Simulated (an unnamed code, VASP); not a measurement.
# Cross-check of Mg35V between VASP and the unnamed code, part 2 of 2

Aim: how closely do two programs agree when they are given the same cell, functional and k mesh?  The structure shown is the end of the VASP relaxation below.

VASP 6.6.1 and the unnamed code.

So far: Set-up; VASP: relaxation, PBEsol.

## (3) the unnamed code: single point, PBEsol

Level of this step: the unnamed code beside VASP: Kohn-Sham DFT, plane waves, PBEsol (unnamed code).

The unnamed code runs on its default PAW (the set named soft_2) files.

The same cell, functional, mesh and smearing now go to the unnamed code, which takes its cutoff from its data sets.

Contents of input.yaml:

```yaml
crystal:
  lattice:
    - [9.55074056, 0.0, 0.0]
    - [-4.77537028, 8.27118395, 0.0]
    - [0.0, 0.0, 10.22094454]
  atoms:
    - { symbol: V, position: [1.76e-06, 0.99999729, 6.2e-07], spin: 0.6 }
    - { symbol: Mg, position: [1.0e-07, 2.26e-06, 0.50000015] }
    - { symbol: Mg, position: [0.99956574, 0.32650827, 0.99999987] }
    - { symbol: Mg, position: [0.00048713, 0.33221873, 0.49999994] }
    - { symbol: Mg, position: [0.99957585, 0.67305887, 3.4e-07] }
    - { symbol: Mg, position: [0.00048706, 0.66826642, 0.50000009] }
    - { symbol: Mg, position: [0.32693882, 0.00042418, 5.4e-07] }
    - { symbol: Mg, position: [0.33173449, 0.99951068, 0.50000007] }
    - { symbol: Mg, position: [0.32694739, 0.32651421, 0.99999999] }
    - { symbol: Mg, position: [0.33173021, 0.3322135, 0.50000003] }
    - { symbol: Mg, position: [0.33333274, 0.66666893, 1.5e-07] }
    - { symbol: Mg, position: [0.3333312, 0.66667583, 0.50000016] }
    - { symbol: Mg, position: [0.67349257, 0.00043129, 0.99999983] }
    - { symbol: Mg, position: [0.66777747, 0.99951099, 0.50000001] }
    - { symbol: Mg, position: [0.66666715, 0.33333202, 8.0e-08] }
    - { symbol: Mg, position: [0.66666634, 0.33333544, 0.49999998] }
    - { symbol: Mg, position: [0.67348395, 0.67305377, 0.9999999] }
    - { symbol: Mg, position: [0.6677859, 0.66826875, 0.49999986] }
    - { symbol: Mg, position: [0.10847085, 0.21694535, 0.24433313], spin: 0.6 }
    - { symbol: Mg, position: [0.108471, 0.21694475, 0.75566708], spin: 0.6 }
    - { symbol: Mg, position: [0.11039683, 0.55519991, 0.25023236] }
    - { symbol: Mg, position: [0.11039677, 0.55520018, 0.74976791] }
    - { symbol: Mg, position: [0.10847586, 0.89152673, 0.24431911], spin: 0.6 }
    - { symbol: Mg, position: [0.10847536, 0.8915265, 0.75568137] }
    - { symbol: Mg, position: [0.4445467, 0.22227645, 0.25056721] }
    - { symbol: Mg, position: [0.44454666, 0.22227651, 0.74943281] }
    - { symbol: Mg, position: [0.44480154, 0.55519944, 0.25022577] }
    - { symbol: Mg, position: [0.44480119, 0.55519952, 0.7497745] }
    - { symbol: Mg, position: [0.44480044, 0.88960335, 0.25023725] }
    - { symbol: Mg, position: [0.44480065, 0.88960329, 0.74976289] }
    - { symbol: Mg, position: [0.7777301, 0.22227292, 0.25056339] }
    - { symbol: Mg, position: [0.77772981, 0.22227262, 0.74943632] }
    - { symbol: Mg, position: [0.7777237, 0.55545099, 0.2505697] }
    - { symbol: Mg, position: [0.77772396, 0.55545116, 0.74943046] }
    - { symbol: Mg, position: [0.78305264, 0.89152911, 0.24432899] }
    - { symbol: Mg, position: [0.78305003, 0.89152981, 0.75566814] }
hamiltonian:
  xc: pbesol
  pseudopotentials: { kind: paw }
magnetization:
  spin_polarized: true
kpoints:
  mp_grid: { grid: [4, 4, 4] }
scf:
  occupations: { method: methfessel_paxton, width: 0.2 }
  n_extra_bands: 16
output:
  forces: true
  eigenvalues: true
  write_density: true
  write_potential: true
  elf: true
  volumetric_format: npy
```

The run is started by

```console
dft run input.yaml --threads 8 --pin off --max-ram 18432MiB --backend cpu --events-out ev --progress --plain --runs-dir out
```

Numbers of over 12 decimals in the logs are rounded to 6 here.

The program printed:

```text
Warning: the band count 198 (scf.n_extra_bands) hosts the net moment |M| = 2.4000 μB (N_el = 363) but caps the reachable moment at 2·n_bands − N_el = 33.0000 μB, below the 220 bands that the automatic rule leaves for it — a moment growing past the seed, or the majority channel's smearing tail, pins there with fewer empty majority states than that count leaves; raise or omit scf.n_extra_bands unless the cap is intended
scf.n_extra_bands = 16 over 182 filled bands (N_el = 363.0): the run solves 198 bands
Engine: dft, aarch64-unknown-linux-gnu
Pseudopotentials: kind: paw
Pseudopotential: V, paw, valence charge 13, recommended cutoff 420 eV (normal), V.paw
Pseudopotential: Mg, paw, valence charge 10, recommended cutoff 420 eV (normal), Mg.paw
Functional definition: PBEsol
  exchange = pbesol_x
  correlation = pbesol_c
Crystal: 36 atoms, lattice volume = 807.413 Å³
Basis set: ecut = 420 eV, 15731 PW (Γ), exchange–correlation on 128×128×144 points (8 copies of the dense FFT grid, shifted against one another)
Bands: 198, of which v1, the nominal top of the filled ones, is band 182 counted from 1 (181 counted from 0)
Symmetry: 1 space group operations
Space group: P1 (ITA 1), of the structure as read, at distance tolerance 9.3e-5 Å
Magnetic group: BNS 1.1 (UNI 1), of the structure as read, at distance tolerance 9.3e-5 Å
k-points: 36 of 64 (time reversal used)
Non-local potential: V, projectors of the file, l = 0: 3, l = 1: 2, l = 2: 3, l = 3: 1
Non-local potential: Mg, projectors of the file, l = 0: 3, l = 1: 2, l = 2: 1
PAW form: soft (Blöchl's): semilocal exchange-correlation on the pseudo side does not see the compensation charge
PAW frozen core: V, regenerated for the run's functional, and the local potential with it (the file was generated under x = pbe(κ = 0.804, μ = 0.219515), c = pbe(β = 0.066725))
PAW frozen core: Mg, regenerated for the run's functional, and the local potential with it (the file was generated under x = pbe(κ = 0.804, μ = 0.219515), c = pbe(β = 0.066725))
PAW one-centre angular grid: V, 590 points (default); XC on 64 Gauss nodes
PAW one-centre angular grid: Mg, 110 points (default); XC on 64 Gauss nodes
Initial density: superposition of atomic densities (chi_scale 0.1, normalization cell)
Starting moments: Σ|m| = 2.4 μB on 4 of 36 sites
Initial wavefunctions: pseudopotential atomic-orbital guess
Functional: x = pbesol(κ = 0.804, μ = 0.123457), c = pbesol(β = 0.046)
iter 1 solved again at ethr=2.16e-3 eV; its pass at ethr=3.10e-3 eV (dr2=7.82e0 eV) is discarded
SCF iter   1: F=—  HF=-69806.035170 eV  |F-HF|=—  |Δ(HF+E_count)|=         —  Δρ=2.89e-2 (↑2.89e-2 ↓2.19e-2)  dr2=7.83e0  dr2_m=4.35e0  M=2.612 μB ∫|m|=3.062 μB  β_m=0.30  ethr=2.16e-3  ⟨swp⟩=1.0  Hψ=66445  notcnv=0
Mixer restart at iter 1: flushing history
preconditioner: auto → Kerker (q_TF=auto, 2.388 Å⁻¹)  [metal: Δε(μ)=0.001 eV  Ē_g=3.661 eV  σ=0.200 eV  W_gap=0.00  n_scr=198 (ndim 8)  ℏωp=11.3 eV  f_vac=0.000  D(μ)=17.62/eV (n_scr^D=96)]
spin=Collinear: Kerker preconditioning applied to the charge; magnetization (m = ρ↑ − ρ↓) channel mixes plain (no charge-response kernel on spin).
SCF iter   2: F=—  HF=-69806.338123 eV  |F-HF|=—  |Δ(HF+E_count)|=   3.03e-1  Δρ=2.09e-2 (↑2.09e-2 ↓1.61e-2)  dr2=5.52e0  dr2_m=2.23e0  M=2.689 μB ∫|m|=3.238 μB  β_m=0.65  ethr=2.16e-3  ⟨swp⟩=2.0  Hψ=16025  notcnv=0
SCF iter   3: F=—  HF=-69805.670559 eV  |F-HF|=—  |Δ(HF+E_count)|=   6.68e-1  Δρ=2.89e-3 (↑2.28e-3 ↓2.89e-3)  dr2=3.38e-1  dr2_m=1.94e-2  M=3.245 μB ∫|m|=4.133 μB  β_m=0.82  ethr=1.52e-3  ⟨swp⟩=2.1  Hψ=19413  notcnv=0  defer=156
SCF iter   4: F=—  HF=-69805.787605 eV  |F-HF|=—  |Δ(HF+E_count)|=   1.17e-1  Δρ=1.29e-3 (↑1.29e-3 ↓5.53e-4)  dr2=6.78e-2  dr2_m=2.48e-3  M=3.305 μB ∫|m|=4.231 μB  β_m=0.91  ethr=9.32e-5  ⟨swp⟩=2.0  Hψ=25821  notcnv=0  defer=162
SCF iter   5: F=—  HF=-69805.789539 eV  |F-HF|=—  |Δ(HF+E_count)|=   1.93e-3  Δρ=1.10e-3 (↑1.10e-3 ↓3.46e-4)  dr2=1.07e-2  dr2_m=2.07e-3  M=3.273 μB ∫|m|=4.184 μB  β_m=0.87  ethr=1.87e-5  ⟨swp⟩=2.0  Hψ=21430  notcnv=0  defer=162
SCF iter   6: F=—  HF=-69805.790006 eV  |F-HF|=—  |Δ(HF+E_count)|=   4.66e-4  Δρ=2.82e-4 (↑2.82e-4 ↓2.02e-4)  dr2=2.82e-3  dr2_m=2.67e-5  M=3.258 μB ∫|m|=4.177 μB  β_m=0.83  ethr=2.95e-6  ⟨swp⟩=2.0  Hψ=26149  notcnv=0  defer=156
SCF iter   7: F=—  HF=-69805.789726 eV  |F-HF|=—  |Δ(HF+E_count)|=   2.80e-4  Δρ=1.39e-4 (↑1.39e-4 ↓8.35e-5)  dr2=3.17e-4  dr2_m=3.70e-5  M=3.264 μB ∫|m|=4.185 μB  β_m=0.81  ethr=7.78e-7  ⟨swp⟩=2.0  Hψ=25374  notcnv=0  defer=157
SCF iter   8: F=—  HF=-69805.789672 eV  |F-HF|=—  |Δ(HF+E_count)|=   5.32e-5  Δρ=5.90e-5 (↑5.90e-5 ↓4.29e-5)  dr2=8.19e-5  dr2_m=5.41e-6  M=3.263 μB ∫|m|=4.186 μB  β_m=0.86  ethr=8.73e-8  ⟨swp⟩=2.0  Hψ=16430  notcnv=0  defer=155
SCF iter   9: F=—  HF=-69805.618596 eV  |F-HF|=—  |Δ(HF+E_count)|=         —  Δρ=2.30e-4 (↑2.30e-4 ↓9.05e-5)  dr2=5.68e-4  dr2_m=1.66e-4  M=3.261 μB ∫|m|=4.217 μB  β_m=0.86  ethr=2.26e-8  ⟨swp⟩=2.0  Hψ=17248  notcnv=0  defer=152
Mixer restart at iter 9: flushing history
iteration 9: the input's own smearing fills from here on; a Gaussian of 0.2 eV has filled iterations ahead of it
SCF iter  10: F=—  HF=-69805.618900 eV  |F-HF|=—  |Δ(HF+E_count)|=   3.03e-4  S|Δr|=    0.00e0  Δρ=5.17e-4 (↑5.17e-4 ↓1.09e-4)  dr2=6.29e-3  dr2_m=3.24e-4  M=3.246 μB ∫|m|=4.206 μB  β_m=0.58  ethr=2.26e-8  ⟨swp⟩=3.0  Hψ=26015  notcnv=0  defer=152  recentre
SCF iter  11: F=—  HF=-69805.618673 eV  |F-HF|=—  |Δ(HF+E_count)|=   2.26e-4  S|Δr|=    0.00e0  Δρ=3.15e-4 (↑3.15e-4 ↓3.73e-5)  dr2=1.37e-3  dr2_m=2.06e-4  M=3.263 μB ∫|m|=4.228 μB  β_m=0.32  ethr=2.26e-8  ⟨swp⟩=3.0  Hψ=26166  notcnv=0  defer=149
SCF iter  12: F=—  HF=-69805.618622 eV  |F-HF|=—  |Δ(HF+E_count)|=   5.12e-5  S|Δr|=    0.00e0  Δρ=7.45e-5 (↑7.45e-5 ↓3.50e-5)  dr2=6.98e-5  dr2_m=1.88e-5  M=3.259 μB ∫|m|=4.225 μB  β_m=0.58  ethr=2.26e-8  ⟨swp⟩=2.0  Hψ=24947  notcnv=0  defer=149
SCF iter  13: F=—  HF=-69805.618625 eV  |F-HF|=—  |Δ(HF+E_count)|=   3.28e-6  S|Δr|=    0.00e0  Δρ=7.08e-6 (↑7.08e-6 ↓3.80e-6)  dr2=3.00e-6  dr2_m=6.15e-8  M=3.258 μB ∫|m|=4.230 μB  β_m=0.71  ethr=1.92e-8  ⟨swp⟩=2.0  Hψ=17137  notcnv=0  defer=149
SCF iter  14: F=—  HF=-69805.618625 eV  |F-HF|=—  |Δ(HF+E_count)|=   1.53e-7  S|Δr|=    0.00e0  Δρ=7.37e-6 (↑7.37e-6 ↓1.09e-6)  dr2=1.19e-6  dr2_m=9.96e-8  M=3.258 μB ∫|m|=4.231 μB  β_m=0.76  ethr=8.27e-10  ⟨swp⟩=2.0  Hψ=16165  notcnv=0  defer=149
SCF iter  15: F=-69805.618625 eV  HF=-69805.618625 eV  |F-HF|=2.21e-9  |Δ(HF+E_count)|=   5.56e-8  S|Δr|=    0.00e0  Δρ=2.78e-7 (↑2.78e-7 ↓2.05e-7)  dr2=3.56e-9  dr2_m=7.58e-11  M=3.258 μB ∫|m|=4.231 μB  ethr=2.75e-11  ⟨swp⟩=12.3  Hψ=96879  notcnv=0
SCF 1 converged in 15 iterations: F = -69805.618625 eV  dr2 = 3.56e-9
  greatest PAW one-centre occupation: 1.000 electrons in one spin orbital (limit 2), on the Mg atom at site 22 (counted from 0), in its partial waves of l = 0
this state was not tested for a lower state beside it, because cold or Methfessel-Paxton smearing, or corrected tetrahedra, fill the levels in a way that the test cannot read (fill_not_monotonic; see scf.lower_state_search)
SCF converged after 15 iterations
Magnetization: 3.2580 μB (183.1290 up, 179.8710 down)
Absolute magnetization: 4.2353 μB (∫|ρ↑−ρ↓|, with the PAW one-centre terms)
Spin contamination: 0.9264 ħ² per cell (⟨S²⟩ above its minimum at these occupations)
Per-site moments (μB) at R_I (Å): [(2.757173, 1.268440), (0.00780708, 1.307590), (-0.00732873, 1.271531), (-0.000725723, 1.297553), (-0.00732977, 1.271482), (-0.000723864, 1.297544), (-0.00732933, 1.271471), (-0.000724395, 1.297558), (-0.00732908, 1.271547), (-0.000725035, 1.297533), (0.0012402, 1.300600), (0.003106, 1.298996), (-0.00732881, 1.271506), (-0.000725631, 1.297562), (0.013200, 1.300130), (0.013594, 1.2962 [...]
Free energy (F): -69805.618625 eV
Harris-Foulkes:  -69805.618625 eV  (|F-HF|=2.21e-9)
Internal energy: -69805.610930 eV  (E = F + TS)
E sigma→0 (E₀):  -69805.616701 eV
Entropy (-TS):   -0.007696 eV (-0.214 meV/atom)
Fermi energy:    5.818268 eV
--- Per-component energies (eV) ---
  E_band       = -12641.722650
  E_kinetic    = 2955.943865
  E_local      = -57834.828500  (includes V_loc(G=0)·N_el)
  E_nonlocal   = 3333.581710
  E_hartree    = 20742.014337
  E_xc         = -1112.788892
  E_vxc        = -1439.621272  (∫ρ·V_xc dr)
  E_paw        = -10933.217751  (= ΣΔE_a)
  E_vpaw       = -1140.827167  (= ΣTr[D̂ρ^β])
  E_aug_tail   = 0.000182  (compensation charges beyond the density's cutoff)
  E_ewald      = -26958.525738
  E_core_change = 2.209859  (= ΣΔE_core)
  E_smearing   = -0.007696  (= −TS)
  E_closure    = -0.000000  (closes the sum)
  Σ components = -69805.618625   (vs F -69805.618625, Δ=0.00e0)
--- Forces (eV/Å), atoms counted from 1 ---
  atom   1  V     -0.00012175     0.00008236    -0.00003616
  atom   2  Mg     0.00010272    -0.00013303    -0.00000840
  atom   3  Mg    -0.00045296    -0.00055191     0.00000134
  atom   4  Mg     0.00172961     0.00500230     0.00000589
  atom   5  Mg    -0.00110404    -0.00043540    -0.00000262
  atom   6  Mg     0.00514646    -0.00084753    -0.00000062
  atom   7  Mg    -0.00006901     0.00112273    -0.00001670
  atom   8  Mg     0.00321211    -0.00392037     0.00000331
  atom   9  Mg     0.00046903    -0.00078997     0.00000379
  atom  10  Mg    -0.00180610     0.00522166     0.00000040
  atom  11  Mg     0.00002931    -0.00001347     0.00000038
  atom  12  Mg     0.00026327    -0.00032310    -0.00000260
  atom  13  Mg     0.00010638     0.00077758     0.00000158
  atom  14  Mg    -0.00332810    -0.00390073    -0.00002263
  atom  15  Mg    -0.00000969     0.00000934    -0.00000426
  atom  16  Mg     0.00008352    -0.00010798     0.00000077
  atom  17  Mg     0.00104223    -0.00010865    -0.00001683
  atom  18  Mg    -0.00541546    -0.00099335    -0.00000322
  atom  19  Mg     0.00008213     0.00413312    -0.01057734
  atom  20  Mg     0.00006519     0.00414006     0.01057750
  atom  21  Mg    -0.00214263    -0.00130145    -0.00250760
  atom  22  Mg    -0.00214010    -0.00130933     0.00250535
  atom  23  Mg     0.00341185    -0.00203534    -0.01002100
  atom  24  Mg     0.00340263    -0.00203379     0.01002723
[...]
atom  29  Mg     0.00004690     0.00254378    -0.00270824
  atom  30  Mg     0.00001872     0.00254797     0.00271188
  atom  31  Mg    -0.00163637     0.00088367     0.00764825
  atom  32  Mg    -0.00163892     0.00090230    -0.00764239
  atom  33  Mg     0.00006410    -0.00164894     0.00736588
  atom  34  Mg     0.00005197    -0.00164382    -0.00736709
  atom  35  Mg    -0.00345139    -0.00214191    -0.01040717
  atom  36  Mg    -0.00337176    -0.00216179     0.01049109
  max |Σ_I F_I| component: 1.19e-7 eV/Å
--- Band table (eV; the first three rows and the last of 72) ---
  k-point 0 ↑: bands = [... 178 lower, 6.0630, 6.0854, 6.2471, 6.2783, 6.2784, 6.2843, 6.2843, 6.3095, ... 12 higher]
  k-point 1 ↑: bands = [... 178 lower, 5.5939, 5.5940, 5.6691, 5.6963, 5.6964, 5.8865, 5.9071, 6.0940, ... 12 higher]
  k-point 2 ↑: bands = [... 178 lower, 5.5664, 5.5684, 5.5685, 5.5775, 5.6115, 5.6117, 5.8218, 5.8218, ... 12 higher]
  k-point 35 ↓: bands = [... 178 lower, 5.6311, 5.6707, 6.1746, 6.1911, 6.2074, 6.2444, 6.3576, 6.3683, ... 12 higher]
```

The job ended after 12 min (8 threads of Arm Neoverse N1, shared host; peak memory 11 GiB).

## (4) Differences

Known differences besides the PAW data sets themselves: the data sets hold 363 valence electrons in the unnamed code (default PAW (the set named soft_2) files) and 75 in VASP; the cutoff is 420 eV in the unnamed code and 300 eV in VASP (PREC = Normal, projectors in real space); the unnamed code makes its cores anew for this functional, VASP keeps those of its PBE data sets; site moments are counted in spheres of each program's own size. Total energies have different zeros and are not compared.

Compared:

| quantity | unnamed code | VASP | difference |
| --- | --- | --- | --- |
| total moment (μB) | 3.26 | 3.28 | -0.03 |
| moment on V1 (μB) | 2.76 | 2.85 | -0.09 |

At this near-relaxed geometry the largest component of a force difference is 4 meV/Å.

## (5) What came out

```
difference in moment on V1 (single point, PBEsol) : -0.093 μB
```

What this shows: The difference in moment on V1 is -0.093 μB (single point, PBEsol). Differences of this kind measure data sets and numerical settings, not the functional's error against experiment.

[Lines on the potential files, build, host, timing and source positions are cut from VASP's logs without a mark.]

[Logs are printed without paths, hosts, clocks, repeated set-up lines and the standing remarks that a program may print on its own settings, such as how far it seeks lower states.]

[Hosts, paths, dates, database ids (printed as entryN), source tags and the programs' standing remarks are cut or masked in the printed files.]
